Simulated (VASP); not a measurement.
All values below come from PBEsol GGA, VASP's PBE PAW potentials (set 64) (plane waves; VASP).

VASP input:

File POSCAR:
```
CuF
1.0
  2.6782681813   0.0000000000   0.0000000000
 -1.3391340906   2.3194484089   0.0000000000
  0.0000000000   0.0000000000   6.7554027333
Cu F
2 2
Cart
 -0.0000013391   1.5462997124   0.3222011424
  1.3391354298   0.7731486965   3.6999025090
 -0.0000013391   1.5462997124   2.2110748826
  1.3391354298   0.7731486965   5.5887762493
```

### INCAR
```
SYSTEM = CuF
PREC = Accurate
ENCUT = 620
EDIFF = 1E-6
NELM = 100
ALGO = Normal
LREAL = .FALSE.
LASPH = .TRUE.
ISMEAR = 0
SIGMA = 0.05
GGA = PS
LMAXMIX = 4
LWAVE = .FALSE.
LCHARG = .FALSE.
IBRION = 2
ISIF = 3
NSW = 40
EDIFFG = -0.02
PSTRESS = 50
```

File KPOINTS:
```
K-points
0
gamma
9 9 4
0 0 0
```

POTCAR, in this order: Cu F (PBE.64 set). Program: vasp_std.

What does the run give for the energy per atom (σ→0), without the pV term?

The energy per atom (σ→0) is -3.996 eV/atom. F and E0 in the last line of OSZICAR are for the whole cell and include the pV term of the set pressure, so they lie higher.

OSZICAR:
```
...
DAV:   7    -0.159955517969E+02    0.11007E+01   -0.47594E+00  2078   0.723E+01    0.206E+00
DAV:   8    -0.160020410179E+02   -0.64892E-02   -0.49040E-01  2364   0.651E+00    0.931E-01
DAV:   9    -0.159833795374E+02    0.18661E-01   -0.24259E-02  2106   0.310E+00    0.241E-01
DAV:  10    -0.159830710390E+02    0.30850E-03   -0.10318E-02  2502   0.185E+00    0.123E-01
DAV:  11    -0.159828682010E+02    0.20284E-03   -0.88908E-04  2524   0.628E-01    0.294E-02
DAV:  12    -0.159828734448E+02   -0.52438E-05   -0.17037E-04  2334   0.176E-01    0.103E-02
DAV:  13    -0.159828728515E+02    0.59325E-06   -0.55399E-06  2016   0.434E-02
   1 F= -.14673240E+02 E0= -.14673114E+02  d E =-.146732E+02
```

The structure was generated: CuF was put into the wurtzite type (P6_3mc), which need not be its known phase. It was relaxed first under an external pressure of 5 GPa, which kept the symmetry but left the cell strongly stretched along c: c/a is 2.52, far above that of ideal wurtzite, and each Cu has one F at 1.89 Å and three at 2.15 Å.
